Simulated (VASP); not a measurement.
# SrBe (Pm-3m) in VASP: notebook, part 2 of 2

VASP 6.6.1. The steps go on from the part before.

### 3 Single point, PBE

This run uses another cell than the first one, of 26.38 Å³/atom.

Contents of INCAR:

```
SYSTEM = SrBe
PREC = Accurate
ENCUT = 600
EDIFF = 1E-6
ISMEAR = -1
SIGMA = 0.05
LREAL = .FALSE.
LASPH = .TRUE.
NELM = 120
ALGO = Normal
ISIF = 2
LWAVE = .FALSE.
LCHARG = .TRUE.
GGA = PE
LELF = .TRUE.
LVHAR = .TRUE.
NBANDS = 13
GGA_COMPAT = .FALSE.
```

Contents of KPOINTS:

```
Automatic mesh
0
G
  12 12 12
  0 0 0
```

Contents of POSCAR:

```
SrBe
1.0
    3.7506668088      0.0000000000      0.0000000000
    0.0000000000      3.7506668088      0.0000000000
    0.0000000000      0.0000000000      3.7506668088
Sr Be
1 1
Direct
    0.0000000000      0.0000000000      0.0000000000
    0.5000000000      0.5000000000      0.5000000000
```

Potentials or basis: VASP PAW PBE potentials, release 64 (Sr_sv, Be).

On the command line:

```bash
> cat potpaw_PBE.64/Sr_sv/POTCAR potpaw_PBE.64/Be/POTCAR > POTCAR
> mpirun -np 1 vasp_std > vasp.out
```

OUTCAR:

```text
SYSTEM = SrBe
   PREC = Accurate
   ENCUT = 600
   EDIFF = 1E-6
   ISMEAR = -1
   LREAL = .FALSE.
   LASPH = .TRUE.
   NELM = 120
   ISIF = 2
   GGA = PE

 ion  position               nearest neighbor table
   1  0.000  0.000  0.000-   2 3.25   2 3.25   2 3.25   2 3.25   2 3.25   2 3.25   2 3.25   2 3.25

   2  0.500  0.500  0.500-   1 3.25   1 3.25   1 3.25   1 3.25   1 3.25   1 3.25   1 3.25   1 3.25

  LATTYP: Found a simple cubic cell.
 ALAT       =     3.7506668088

  Lattice vectors:

 A1 = (   3.7506668088,   0.0000000000,   0.0000000000)
 A2 = (   0.0000000000,   3.7506668088,   0.0000000000)
 A3 = (   0.0000000000,   0.0000000000,   3.7506668088)

Analysis of symmetry for initial positions (statically):
=====================================================================
 Subroutine PRICEL returns:
 Original cell was already a primitive cell.

 Routine SETGRP: Setting up the symmetry group for a
 simple cubic supercell.

 Subroutine GETGRP returns: Found 48 space group operations
 (whereof 48 operations were pure point group operations)
 out of a pool of 48 trial point group operations.

[... 175 lines left out ...]
      5      -2.7948      2.00000
      6       3.7245      0.00000
      7       3.7245      0.00000
      8       5.7579      0.00000
      9       5.7579      0.00000
     10       5.7579      0.00000
     11       8.5106      0.00000
     12       8.5106      0.00000
     13       8.5106      0.00000
[... 354 lines left out ...]
  band No.  band energies     occupation
      1     -32.8506      2.00000
      2     -15.1054      2.00000
      3     -15.0260      2.00000
      4     -14.7119      2.00000
      5      -0.3933      2.00000
      6       1.6635      2.00000
      7       2.7526      0.00067
      8       4.7463      0.00000
      9       5.4881      0.00000
     10       6.9699      0.00000
     11       8.5995      0.00000
     12       9.0161      0.00000
     13       9.3511      0.00000

 [... further k-points ...]

------------------------ aborting loop because EDIFF is reached ----------------------------------------

  FORCE on cell =-STRESS in cart. coord.  units (eV):
  Direction    XX          YY          ZZ          XY          YZ          ZX
  --------------------------------------------------------------------------------------
  -------------------------------------------------------------------------------------
  Total        0.0265896      0.0265896      0.0265896     -0.0000000      0.0000000     -0.0000000
  in kB        0.8074157      0.8074157      0.8074157     -0.0000000      0.0000000     -0.0000000
  external PRESSURE =       0.8074157 kB  Pullay stress =       0.0000000 kB

 VOLUME and BASIS-vectors are now :
 -----------------------------------------------------------------------------
  energy-cutoff  :      600.00
  volume of cell :       52.76
      direct lattice vectors                 reciprocal lattice vectors
     3.750666809  0.000000000  0.000000000     0.266619258  0.000000000  0.000000000
     0.000000000  3.750666809  0.000000000     0.000000000  0.266619258  0.000000000
     0.000000000  0.000000000  3.750666809     0.000000000  0.000000000  0.266619258

 POSITION                                       TOTAL-FORCE (eV/Angst)
 -----------------------------------------------------------------------------------
      0.00000      0.00000      0.00000         0.000000      0.000000      0.000000
      1.87533      1.87533      1.87533         0.000000      0.000000      0.000000
 -----------------------------------------------------------------------------------
    total drift:                                0.000000     -0.000000     -0.000000

  FREE ENERGIE OF THE ION-ELECTRON SYSTEM (eV)
  ---------------------------------------------------
  free  energy   TOTEN  =        -4.2975197764 eV

  energy  without entropy=       -4.2883633384  energy(sigma->0) =       -4.29294156
```

OSZICAR:

```text
N       E                     dE             d eps       ncg     rms          rms(c)
DAV:   1     0.439707460537E+02    0.43971E+02   -0.59460E+03  2184   0.906E+02
DAV:   2    -0.206842116160E+01   -0.46039E+02   -0.44408E+02  2679   0.171E+02
DAV:   3    -0.425460757928E+01   -0.21862E+01   -0.21661E+01  3567   0.285E+01
DAV:   4    -0.431619456511E+01   -0.61587E-01   -0.61535E-01  2796   0.437E+00
DAV:   5    -0.431747756095E+01   -0.12830E-02   -0.12828E-02  3421   0.492E-01    0.165E+01
DAV:   6    -0.430106593104E+01    0.16412E-01   -0.20933E-02  2740   0.115E+00    0.965E+00
DAV:   7    -0.429698626072E+01    0.40797E-02   -0.44653E-02  3225   0.162E+00    0.341E-01
DAV:   8    -0.429740641606E+01   -0.42016E-03   -0.28832E-03  2869   0.297E-01    0.158E-01
DAV:   9    -0.429750499057E+01   -0.98575E-04   -0.23353E-04  3153   0.945E-02    0.483E-02
DAV:  10    -0.429751900342E+01   -0.14013E-04   -0.11898E-05  2742   0.229E-02    0.135E-02
DAV:  11    -0.429751977636E+01   -0.77294E-06   -0.18688E-06  2917   0.796E-03
   1 F= -.42975198E+01 E0= -.42929416E+01  d E =-.915644E-02
```

Wall time 76 s (1 thread of Intel Xeon (Emerald Rapids), shared host); peak memory 0.22 GiB.

Results:

- Free energy: -4.2975 eV
- Pressure: 0.1 GPa
- Band gap on the k mesh: zero (bands 6 and 7 overlap by 2.37 eV)

Levels at points of the mesh, in eV from the Fermi level:
| k point | band 4 | band 5 | band 6 | band 7 | band 8 | band 9 |
| --- | --- | --- | --- | --- | --- | --- |
| (0.00, 0.00, 0.00) | -17.13 | -5.15 | 1.37 | 1.37 | 3.41 | 3.41 |
| (0.50, 0.00, 0.00) | -17.09 | -2.67 | -2.27 | 2.15 | 2.15 | 2.30 |
| (0.50, 0.50, 0.00) | -17.05 | -2.61 | 0.13 | 0.13 | 1.40 | 4.29 |
| (0.50, 0.50, 0.50) | -17.41 | -1.00 | -1.00 | -1.00 | 0.17 | 5.68 |

### 4 Single point, PBE

This run uses another cell than the first one, of 26.45 Å³/atom.

Contents of INCAR:

```
ALGO = Normal
EDIFF = 1E-6
ENCUT = 600
GGA = PE
GGA_COMPAT = F
ISIF = 2
ISMEAR = -1
LASPH = T
LCHARG = F
LREAL = F
LWAVE = F
NBANDS = 13
NELM = 120
PREC = Accurate
SIGMA = 0.05
```

Contents of KPOINTS:

```
k-points
0
Gamma
  13 13 13
```

Contents of POSCAR:

```
SrBe
1.0
    3.7537866928      0.0000000000      0.0000000000
    0.0000000000      3.7537866928      0.0000000000
    0.0000000000      0.0000000000      3.7537866928
Sr Be
1 1
Direct
    0.0000000000      0.0000000000      0.0000000000
    0.5000000000      0.5000000000      0.5000000000
```

On the command line:

```bash
> cat potpaw_PBE.64/Sr_sv/POTCAR potpaw_PBE.64/Be/POTCAR > POTCAR
> mpirun -np 1 vasp_std > vasp.out
```

Run time: 39 s. Hardware: 1 thread of Intel Xeon 8481C, shared host; peak memory 0.22 GiB.

Results (log left out):

* Free energy: -4.2972 eV
* Pressure: 0.1 GPa
* Band gap on the k mesh: zero (bands 6 and 7 overlap by 2.33 eV)

Levels at points of the mesh, in eV from the Fermi level:
```tsv
k point	band 2	band 3	band 4	band 5	band 6	band 7	band 8	band 9	band 10	band 11
(0.00, 0.00, 0.00)	-17.11	-17.11	-17.11	-5.12	1.40	1.40	3.42	3.42	3.42	6.17
```

### 5 Single point, PBE

This run uses another cell than the first one, of 26.12 Å³/atom.

Contents of INCAR:

```
PREC     = Accurate       # precision mode
ENCUT    = 600            # plane-wave cutoff, eV
EDIFF    = 1E-6           # SCF threshold, eV
ISMEAR   = -1             # smearing method
SIGMA    = 0.05           # smearing width, eV
LREAL    = False          # projectors in reciprocal space
LASPH    = True           # aspherical terms in the spheres
NELM     = 120            # most SCF steps
ALGO     = Normal         # electronic algorithm
ISIF     = 2              # what is computed and relaxed
LWAVE    = False          # write WAVECAR
LCHARG   = True           # write CHGCAR
GGA      = PE             # functional
LELF     = True           # ELF
LVHAR    = True         
NBANDS   = 13             # bands
GGA_COMPAT= False
```

Contents of KPOINTS:

```
Automatic mesh
0
Gamma
  13 13 13
```

Contents of POSCAR:

```
SrBe
1.0
    3.7381226789      0.0000000000      0.0000000000
    0.0000000000      3.7381226789      0.0000000000
    0.0000000000      0.0000000000      3.7381226789
Sr Be
1 1
Direct
    0.0000000000      0.0000000000      0.0000000000
    0.5000000000      0.5000000000      0.5000000000
```

Potentials or basis: VASP PAW PBE potentials, release 64 (Sr_sv, Be).

On the command line:

```bash
> cat potpaw_PBE.64/Sr_sv/POTCAR potpaw_PBE.64/Be/POTCAR > POTCAR
> mpirun -np 1 vasp_std > vasp.out
```

OUTCAR:

```text
PREC = Accurate
   ENCUT = 600
   EDIFF = 1E-6
   ISMEAR = -1
   LREAL = False
   LASPH = True
   NELM = 120
   ISIF = 2
   GGA = PE

 ion  position               nearest neighbor table
   1  0.000  0.000  0.000-   2 3.24   2 3.24   2 3.24   2 3.24   2 3.24   2 3.24   2 3.24   2 3.24

   2  0.500  0.500  0.500-   1 3.24   1 3.24   1 3.24   1 3.24   1 3.24   1 3.24   1 3.24   1 3.24

  LATTYP: Found a simple cubic cell.
 ALAT       =     3.7381226789

  Lattice vectors:
[... 570 lines left out ...]
 [... further k-points ...]

------------------------ aborting loop because EDIFF is reached ----------------------------------------

  FORCE on cell =-STRESS in cart. coord.  units (eV):
  Direction    XX          YY          ZZ          XY          YZ          ZX
  --------------------------------------------------------------------------------------
  -------------------------------------------------------------------------------------
  Total        0.1452454      0.1452454      0.1452454      0.0000000      0.0000000     -0.0000000
  in kB        4.4550484      4.4550484      4.4550484      0.0000000      0.0000000     -0.0000000
  external PRESSURE =       4.4550484 kB  Pullay stress =       0.0000000 kB

 VOLUME and BASIS-vectors are now :
 -----------------------------------------------------------------------------
  energy-cutoff  :      600.00
  volume of cell :       52.23
      direct lattice vectors                 reciprocal lattice vectors
     3.738122679  0.000000000  0.000000000     0.267513960  0.000000000  0.000000000
     0.000000000  3.738122679  0.000000000     0.000000000  0.267513960  0.000000000
     0.000000000  0.000000000  3.738122679     0.000000000  0.000000000  0.267513960

 POSITION                                       TOTAL-FORCE (eV/Angst)
 -----------------------------------------------------------------------------------
      0.00000      0.00000      0.00000         0.000000      0.000000      0.000000
      1.86906      1.86906      1.86906         0.000000      0.000000      0.000000
 -----------------------------------------------------------------------------------
    total drift:                                0.000000     -0.000000     -0.000000

  FREE ENERGIE OF THE ION-ELECTRON SYSTEM (eV)
  ---------------------------------------------------
  free  energy   TOTEN  =        -4.2961135911 eV

  energy  without entropy=       -4.2843887907  energy(sigma->0) =       -4.29025119
```

It took 57 s on 1 thread of Intel Xeon 8481C, shared host; peak memory 0.22 GiB.

What came out:

```yaml
Free_energy: -4.2961 eV
Pressure: 0.4 GPa
Band_gap_on_the_k_mesh: zero (bands 6 and 7 overlap by 2.34 eV)
```

### 6 Summary

```tsv
cell	k mesh	gap on the mesh (eV)	pressure (GPa)
a = 3.763 Å, 2 atoms	12 × 12 × 12	none	-0.2
a = 3.751 Å, 2 atoms	12 × 12 × 12	none	0.1
a = 3.754 Å, 2 atoms	13 × 13 × 13	none	0.1
a = 3.738 Å, 2 atoms	13 × 13 × 13	none	0.4
```

Alike in all rows: task single point; level PBE; potentials or basis VASP PAW PBE potentials, release 64 (Sr_sv, Be); no spin polarisation; cutoff (eV) 600; smearing fermi-dirac 0.05 eV.

Total energies depend on the potentials used, so only differences within one code and one set of settings carry meaning.
